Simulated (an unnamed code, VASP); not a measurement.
**Cross-check of TaC (TaC strained to the junction's net) between VASP and the unnamed code**

Aim: how closely do two programs agree when they are given the same cell, functional and k mesh? The cell is generated by rule, not measured, and may not be a known phase. The structure shown is the end of the unnamed-code relaxation below.

Method: plane waves, with VASP 6.6.1 beside it; PBE, in the unnamed code.

**1. The starting structure**

Symmetry: I4/mmm, No. 139, tetragonal system. The conventional cell has a = 3.193 Å, b = 3.193 Å, c = 4.468 Å, α = 90.00°, β = 90.00°, γ = 90.00°. C has 6 Ta at 2.23 to 2.26 Å nearest. Nearest to Ta lie 6 C at 2.23 to 2.26 Å. Farther neighbours are not listed.

**2. The unnamed code: relaxation, PBE**

The unnamed code runs on its default PAW (the set named soft_2) files.

This run makes the geometry at which the two programs are then compared.

input.yaml reads:

```yaml
crystal:
  lattice:
    - [3.193, 0.0, 0.0]
    - [0.0, 3.193, 0.0]
    - [0.0, 0.0, 4.4550912667]
  atoms:
    - { symbol: C, position: [0.0, 0.0, 0.0] }
    - { symbol: Ta, position: [0.5, 0.5, 0.0] }
    - { symbol: C, position: [0.5, 0.5, 0.5] }
    - { symbol: Ta, position: [0.0, 0.0, 0.5] }
kpoints:
  mp_grid: { grid: [10, 10, 7] }
scf:
  occupations: { method: fermi_dirac, width: 0.1 }
  max_iter: 150
hamiltonian:
  xc: pbe
relax:
  f_tol: 0.01
  max_steps: 40
  cell: { fix: [a, b, angles] }
```

Run with:

```sh
> dft run input.yaml --threads 4 --pin off --max-ram 16384MiB --backend cpu --events-out ev --progress --plain --runs-dir out
```

Numbers of over 12 decimals in the logs are rounded to 6 here.

Output:

```text
Engine: dft, aarch64-unknown-linux-gnu
Pseudopotentials: kind: paw
Pseudopotential: C, paw, valence charge 4, recommended cutoff 420 eV (normal), C.paw
Pseudopotential: Ta, paw, valence charge 13, recommended cutoff 420 eV (normal), Ta.paw
Functional definition: PBE
  parameter kappa = 0.804
  parameter beta = 0.066725
  exchange = pbe_x(kappa = kappa, mu = beta*pi^2/3)
  correlation = pbe_c(beta = beta)
Crystal: 4 atoms, lattice volume = 45.421 Å³
Basis set: ecut = 420 eV, 887 PW (Γ), exchange–correlation on 48×48×60 points (8 copies of the dense FFT grid, shifted against one another)
Bands: 21, of which v1, the nominal top of the filled ones, is band 17 counted from 1 (16 counted from 0)
Symmetry: 32 space group operations
Space group: I4/mmm (ITA 139), of the structure as read, at distance tolerance 3.6e-5 Å
k-points: 84 of 700
Non-local potential: C, projectors of the file, l = 0: 2, l = 1: 2, l = 2: 1
Non-local potential: Ta, projectors of the file, l = 0: 3, l = 1: 2, l = 2: 2, l = 3: 1
PAW form: soft (Blöchl's): semilocal exchange-correlation on the pseudo side does not see the compensation charge
PAW one-centre angular grid: C, 110 points (default); XC on 64 Gauss nodes
PAW one-centre angular grid: Ta, 590 points (default); XC on 64 Gauss nodes
Initial density: superposition of atomic densities (neutral atoms: chi_scale 0, normalization atom), corrected by the library's trained network
Initial wavefunctions: pseudopotential atomic-orbital guess
Functional: x = pbe(κ = 0.804, μ = 0.219515), c = pbe(β = 0.066725)
SCF iter   1: F=—  HF=-20368.782673 eV  |F-HF|=—  |Δ(HF+E_count)|=         —  Δρ=2.16e-3  dr2=1.97e-3  ethr=1.77e-3  ⟨swp⟩=5.3  Hψ=17185  notcnv=0  defer=21
automatic band count: the SCF goes on with 25 bands, as 21 were too few: the levels above may hold too much charge
preconditioner: auto → Kerker (q_TF=auto, 2.600 Å⁻¹)  [metal: Δε(μ)=0.148 eV  Ē_g=9.657 eV  σ=0.100 eV  W_gap=0.33  n_scr=14 (ndim 8)  ℏωp=23.4 eV  f_vac=0.000  D(μ)=1.00/eV (n_scr^D=6)]
SCF iter   2: F=—  HF=-20368.782144 eV  |F-HF|=—  |Δ(HF+E_count)|=   5.29e-4  Δρ=1.04e-3  dr2=2.67e-4  ethr=5.79e-6  ⟨swp⟩=2.0  Hψ=3630  notcnv=0  defer=20
SCF iter   3: F=—  HF=-20368.782288 eV  |F-HF|=—  |Δ(HF+E_count)|=   1.44e-4  Δρ=3.61e-4  dr2=2.60e-5  ethr=7.85e-7  ⟨swp⟩=2.1  Hψ=2600  notcnv=0  defer=20
SCF iter   4: F=—  HF=-20368.782331 eV  |F-HF|=—  |Δ(HF+E_count)|=   4.32e-5  Δρ=5.78e-5  dr2=1.33e-6  ethr=7.66e-8  ⟨swp⟩=2.3  Hψ=2699  notcnv=0  defer=20
iter 5 did not close the SCF: its close was put off for the readings that it lacked (scf_convergence_deferred on its scf_iter line)
SCF iter   5: F=-20368.782332 eV  HF=-20368.782332 eV  |F-HF|=7.37e-9  |Δ(HF+E_count)|=   1.96e-7  Δρ=1.36e-5  dr2=4.24e-8  ethr=3.90e-9  ⟨swp⟩=2.0  Hψ=2732  notcnv=0  defer=20
SCF iter   6: F=-20368.782332 eV  HF=-20368.782332 eV  |F-HF|=7.39e-10  |Δ(HF+E_count)|=   1.38e-8  Δρ=2.86e-6  dr2=2.20e-9  ethr=1.25e-10  ⟨swp⟩=2.4  Hψ=6149  notcnv=0
SCF 1 converged in 6 iterations: F = -20368.782332 eV  dr2 = 2.20e-9
  greatest PAW one-centre occupation: 0.999 electrons in one spin orbital (limit 2), on the Ta atom at site 3 (counted from 0), in its partial waves of l = 0
relax step   1: F+E_penalty+E_count = -20368.78233168 eV  Δ(F+E_penalty+E_count) = +0.000e0 eV  max|allowed force component| = 2.722e-29 eV/Å  Δτ_max = 0.0000 Å  P = -4.029 GPa  Ω = 45.421 Å³  fix = [a, b, alpha, beta, gamma]  reactions: a -7.181, b -7.181 GPa  (6 SCF iters, dr2 threshold 1.00e-7 eV, accepted)
[...]
relax step   2: F+E_penalty+E_count = -20368.78289520 eV  Δ(F+E_penalty+E_count) = -5.635e-4 eV  max|allowed force component| = 1.883e-29 eV/Å  Δτ_max = 0.0000 Å  P = -5.254 GPa  Ω = 45.593 Å³  energy of the carried Pulay correction = -3.167e-4 eV  fix = [a, b, alpha, beta, gamma]  reactions: a -7.571, b -7.571 GPa  (4 SCF iters, dr2 threshold 4.00e-7 eV, accepted)
[...]
relax step   3: F+E_penalty+E_count = -20368.78303555 eV  Δ(F+E_penalty+E_count) = -1.404e-4 eV  max|allowed force component| = 1.257e-30 eV/Å  Δτ_max = 0.0000 Å  P = -4.995 GPa  Ω = 45.556 Å³  energy of the carried Pulay correction = -2.490e-4 eV  fix = [a, b, alpha, beta, gamma]  reactions: a -7.488, b -7.488 GPa  (4 SCF iters, dr2 threshold 4.00e-7 eV, accepted)
[...]
relax step   4: F+E_penalty+E_count = -20368.78329742 eV  Δ(F+E_penalty+E_count) = -2.619e-4 eV  max|allowed force component| = 1.245e-30 eV/Å  Δτ_max = 0.0000 Å  P = -4.989 GPa  Ω = 45.556 Å³  fix = [a, b, alpha, beta, gamma]  reactions: a -7.484, b -7.484 GPa  stress off target by 2.55e-4 GPa on what of the cell is left free  SCF on the basis re-selected at this cell (its energy is not comparable with the rows above)  (5 SCF iters)
basis re-selected at this cell: Δ(F+E_penalty+E_count) = -2.619e-4 eV, ΔP = +0.006 GPa vs the last step (what re-selecting the basis moved, of the pressure what is left beyond the Pulay correction that the steps carried, after the strain that the cell walked since its last selection, with what the two solves' SCF thresholds leave and, on support functions, any second-order correction that the steps lacked; it is no m [...]
SCF converged after 5 iterations
Free energy (F): -20368.783297 eV
Harris-Foulkes:  -20368.783297 eV  (|F-HF|=2.91e-11)
Internal energy: -20368.748431 eV  (E = F + TS)
E sigma→0 (E₀):  -20368.765864 eV
Entropy (-TS):   -0.034866 eV (-8.717 meV/atom)
Fermi energy:    19.334234 eV
--- Per-component energies (eV) ---
  E_band       = -149.263759
  E_kinetic    = 909.965820
  E_local      = -1142.047041  (includes V_loc(G=0)·N_el)
  E_nonlocal   = 81.086542
  E_hartree    = 385.456998
  E_xc         = -535.008742
  E_vxc        = -529.915277  (∫ρ·V_xc dr)
  E_paw        = -16991.308814  (= ΣΔE_a)
  E_vpaw       = -239.268072  (= ΣTr[D̂ρ^β])
  E_aug_tail   = 0.000316  (compensation charges beyond the density's cutoff)
  E_ewald      = -3076.893511
  E_smearing   = -0.034866  (= −TS)
  E_closure    = 0.000000  (closes the sum)
  Σ components = -20368.783297   (vs F -20368.783297, Δ=0.00e0)
--- Forces (eV/Å), atoms counted from 1 ---
  atom   1  C      0.00000000    -0.00000000     0.00000000
  atom   2  Ta     0.00000000    -0.00000000     0.00000000
  atom   3  C      0.00000000     0.00000000     0.00000000
  atom   4  Ta     0.00000000     0.00000000    -0.00000000
  max |Σ_I F_I| component: 5.92e-31 eV/Å
--- Stress (GPa, compression-positive) ---
       -7.483860      -0.000000       0.000000
        0.000000      -7.483860       0.000000
        0.000000       0.000000       0.000255
  P = ⅓ Tr σ = -4.9892 GPa (-49.892 kbar)
--- Relaxed structure (3 steps of the walk, 3 accepted, 1 SCFs on fresh bases) ---
  F+E_penalty+E_count = -20368.78329742 eV   max|allowed force component| = 1.245e-30 eV/Å   (the final SCF, on the basis selected at the relaxed cell)
  cell:  # Å, volume = 45.5563 Å³
    - [3.193, 0, 0.0]
    - [0, 3.193, 0.0]
    - [0.0, 0.0, 4.468382]
  atoms:
    - { symbol: C, position: [0, 0, 0.0] }
    - { symbol: Ta, position: [0.5, 0.5, 0.0] }
    - { symbol: C, position: [0.5, 0.5, 0.5] }
    - { symbol: Ta, position: [0, 0, 0.5] }
```

It took 5.2 s on 4 threads of Arm Neoverse V1, shared host; peak memory 0.39 GiB.

In the SCF lines HF is the Harris–Foulkes energy and dr2 the Hartree energy of the density residual, in eV; the loop may stop once dr2 is under the threshold and the program's other checks hold. Hψ counts applications of the Hamiltonian.

**3. VASP: single point, PBE**

The same cell, functional, mesh and smearing now go to VASP, with its own data sets.

Lines of VASP's logs that name or quote its potential files are left out.

INCAR reads:

```
SYSTEM = TaC
PREC = Accurate
ENCUT = 600
EDIFF = 1E-06
NELM = 120
ISMEAR = -1
SIGMA = 0.1
LREAL = .FALSE.
ALGO = Normal
GGA = PE
NBANDS = 21
LASPH = .TRUE.
LORBIT = 11
LWAVE = .FALSE.
LCHARG = .FALSE.
ISIF = 2
GGA_COMPAT = .FALSE.
```

POSCAR reads:

```
TaC
1.0
    3.1930000000      0.0000000000      0.0000000000
    0.0000000000      3.1930000000      0.0000000000
    0.0000000000      0.0000000000      4.4683823779
C Ta
2 2
Direct
    0.0000000000      0.0000000000      0.0000000000
    0.5000000000      0.5000000000      0.5000000000
    0.5000000000      0.5000000000      0.0000000000
    0.0000000000      0.0000000000      0.5000000000
```

KPOINTS reads:

```
Automatic mesh
0
Gamma
10 10 7
0 0 0
```

Potentials, in the order of the species: C and Ta_pv (PBE family, release 64).

Run with:

```sh
> mpirun -np 1 vasp_std
```

Output:

```text
[banner, memory and clock lines left out]
running    1 mpi-ranks, on    1 nodes
 distrk:  each k-point on    1 cores,    1 groups
 distr:  one band on    1 cores,    1 groups

 POSCAR found type information on POSCAR C Ta
 POSCAR found :  2 types and       4 ions
 LDA part: xc-table for (Slater+PW92), standard interpolation
 POSCAR, INCAR and KPOINTS ok, starting setup
 FFT: planning ... GRIDC
 FFT: planning ... GRID_SOFT
 FFT: planning ... GRID
 WAVECAR not read
 entering main loop
       N       E                     dE             d eps       ncg     rms          rms(c)
DAV:   1     0.241712302775E+03    0.24171E+03   -0.18283E+04  3528   0.166E+03
DAV:   2    -0.390532316735E+02   -0.28077E+03   -0.27100E+03  4065   0.430E+02
DAV:   3    -0.512018791826E+02   -0.12149E+02   -0.11891E+02  4597   0.773E+01
DAV:   4    -0.513948541217E+02   -0.19297E+00   -0.19155E+00  4377   0.908E+00
DAV:   5    -0.513985258363E+02   -0.36717E-02   -0.36684E-02  4504   0.105E+00    0.328E+01
DAV:   6    -0.445592081504E+02    0.68393E+01   -0.35073E+01  4003   0.334E+01    0.127E+01
DAV:   7    -0.444649109880E+02    0.94297E-01   -0.10979E+00  4203   0.650E+00    0.711E+00
DAV:   8    -0.444257268436E+02    0.39184E-01   -0.13927E-01  3992   0.254E+00    0.434E-01
DAV:   9    -0.444224155141E+02    0.33113E-02   -0.25132E-02  4319   0.760E-01    0.186E-01
DAV:  10    -0.444221649229E+02    0.25059E-03   -0.34515E-03  4281   0.443E-01    0.457E-02
DAV:  11    -0.444221187090E+02    0.46214E-04   -0.14455E-04  4507   0.912E-02    0.219E-02
DAV:  12    -0.444221111292E+02    0.75798E-05   -0.47471E-05  4529   0.463E-02    0.874E-03
DAV:  13    -0.444221103372E+02    0.79197E-06   -0.38158E-06  4219   0.134E-02
   1 F= -.44422110E+02 E0= -.44404684E+02  d E =-.348532E-01
```

From OUTCAR (step 3):

```text
ion  position               nearest neighbor table
   1  0.000  0.000  0.000-   4 2.23   4 2.23   3 2.26   3 2.26   3 2.26   3 2.26
   2  0.500  0.500  0.500-   3 2.23   3 2.23   4 2.26   4 2.26   4 2.26   4 2.26
   3  0.500  0.500  0.000-   2 2.23   2 2.23   1 2.26   1 2.26   1 2.26   1 2.26   4 3.18   4 3.18
                             4 3.18   4 3.18   4 3.18   4 3.18   4 3.18   4 3.18
   4  0.000  0.000  0.500-   1 2.23   1 2.23   2 2.26   2 2.26   2 2.26   2 2.26   3 3.18   3 3.18
                             3 3.18   3 3.18   3 3.18   3 3.18   3 3.18   3 3.18

  LATTYP: Found a simple tetragonal cell.
 ALAT       =     3.1930000000
 C/A-ratio  =     1.3994307479

 Subroutine GETGRP returns: Found 16 space group operations
 (whereof 16 operations were pure point group operations)

The static configuration has the point symmetry D_4h.

 Found     84 irreducible k-points:

   k-points           NKPTS =     84   k-points in BZ     NKDIM =     84   number of bands    NBANDS=     21

   dimension x,y,z NGX =    28 NGY =   28 NGZ =   36
   dimension x,y,z NGXF=    56 NGYF=   56 NGZF=   72

   ENCUT  =  600.0 eV  44.10 Ry    6.64 a.u.   6.38  6.38  8.92*2*pi/ulx,y,z

   NELECT =      30.0000    total number of electrons

 k-points in reciprocal lattice and weights: Automatic mesh
   0.00000000  0.00000000  0.00000000       0.001
   0.10000000  0.00000000  0.00000000       0.006
   0.20000000  0.00000000  0.00000000       0.006
   0.30000000  0.00000000  0.00000000       0.006
   0.40000000  0.00000000  0.00000000       0.006
   0.50000000  0.00000000  0.00000000       0.003
   0.10000000  0.10000000  0.00000000       0.006
   0.20000000  0.10000000  0.00000000       0.011
   0.30000000  0.10000000  0.00000000       0.011
[...]
0.50000000  0.40000000  0.42857143       0.011
   0.50000000  0.50000000  0.42857143       0.003

 average (electrostatic) potential at core
       1 -47.0071       2 -47.0071       3 -35.6658       4 -35.6658

 E-fermi :   8.0450

 k-point     1 :       0.0000    0.0000    0.0000
  band No.  band energies     occupation
    ...
     14       6.7754      1.99999
     15       6.8933      1.99998
     16       7.6171      1.97267
     17       7.6171      1.97267
     18       7.6687      1.95462
     19       8.6475      0.00482
     20       8.7744      0.00136
     21      10.5939      0.00000

 k-point     2 :       0.1000    0.0000    0.0000
  band No.  band energies     occupation
    ...
     13       6.1420      2.00000
     14       6.3688      2.00000
     15       6.3717      2.00000
     16       6.8795      1.99998
     17       7.7474      1.90295
     18       8.2201      0.29568
     19       9.5004      0.00000
     20      10.1649      0.00000
     21      11.3789      0.00000

 k-point     3 :       0.2000    0.0000    0.0000
  band No.  band energies     occupation
    ...
     12       4.7984      2.00000
     13       5.0429      2.00000
     14       5.2301      2.00000
     15       6.9278      1.99997
     16       7.1872      1.99962
     17       8.4253      0.04362
     18       8.9590      0.00021
     19      10.4561      0.00000
     20      11.4085      0.00000
     21      11.9550      0.00000

  Total       -1.9815550     -1.9815550      0.1557901      0.0000000     -0.0000000      0.0000000
  in kB      -69.6896925    -69.6896925      5.4790122      0.0000000     -0.0000000      0.0000000
  external PRESSURE =     -44.6334576 kB  Pullay stress =       0.0000000 kB

  energy-cutoff  :      600.00
  volume of cell :       45.56
      direct lattice vectors                 reciprocal lattice vectors
     3.193000000  0.000000000  0.000000000     0.313185092  0.000000000  0.000000000
     0.000000000  3.193000000  0.000000000     0.000000000  0.313185092  0.000000000
     0.000000000  0.000000000  4.468382378     0.000000000  0.000000000  0.223794634

 POSITION                                       TOTAL-FORCE (eV/Angst)
 -----------------------------------------------------------------------------------
      0.00000      0.00000      0.00000         0.000000      0.000000      0.000000
      1.59650      1.59650      2.23419         0.000000      0.000000     -0.000000
      1.59650      1.59650      0.00000        -0.000000     -0.000000      0.000000
      0.00000      0.00000      2.23419         0.000000      0.000000      0.000000
 -----------------------------------------------------------------------------------
    total drift:                                0.000000      0.000000     -0.000000

  FREE ENERGIE OF THE ION-ELECTRON SYSTEM (eV)
  ---------------------------------------------------
  free  energy   TOTEN  =       -44.4221103372 eV

  energy  without entropy=      -44.3872571848  energy(sigma->0) =      -44.40468376

 total charge
# of ion       s       p       d       tot
------------------------------------------
    1        0.859   1.565   0.000   2.424
    2        0.859   1.565   0.000   2.424
    3        0.294   6.256   2.344   8.894
    4        0.294   6.256   2.344   8.894
--------------------------------------------------
tot          2.307  15.642   4.688  22.637

[... 3 further parts left out ...]
```

The run ends at a pressure of -4.46 GPa.

**4. Side by side**

Known differences besides the potentials themselves: the data sets hold 34 valence electrons in the unnamed code (on its default PAW (the set named soft_2) files) and 30 in VASP; the cutoff is 420 eV in the unnamed code and 600 eV in VASP; the unnamed code's pressure holds a Pulay correction, VASP's none. Total energies have different zeros and are not compared.

The two programs side by side:

```csv
quantity,unnamed code,VASP,difference
pressure (GPa),-4.99,-4.46,-0.53
```

**5. Summary of results**

| Property | Result |
| --- | --- |
| difference in pressure (single point, PBE) | -0.53 GPa |

The difference in pressure is -0.53 GPa (single point, PBE), within the 1 GPa picked in this series as the mark of a large difference. The data sets hold unlike numbers of valence electrons (34 in the unnamed code and 30 in VASP), so part of the differences may come from the potentials. How closely two codes agree says nothing of how well the functional describes the real material.

[Lines on the potential files, build, host, timing and source positions are cut from VASP's logs without a mark.]

[Logs are printed without paths, hosts, clocks, repeated set-up lines and the standing remarks that a program may print on its own settings, such as how far it seeks lower states.]

[Hosts, paths, dates, database ids (printed as entryN), source tags and the programs' standing remarks are cut or masked in the printed files.]

[VASP runs that did not converge can be left out without a line of their own.]
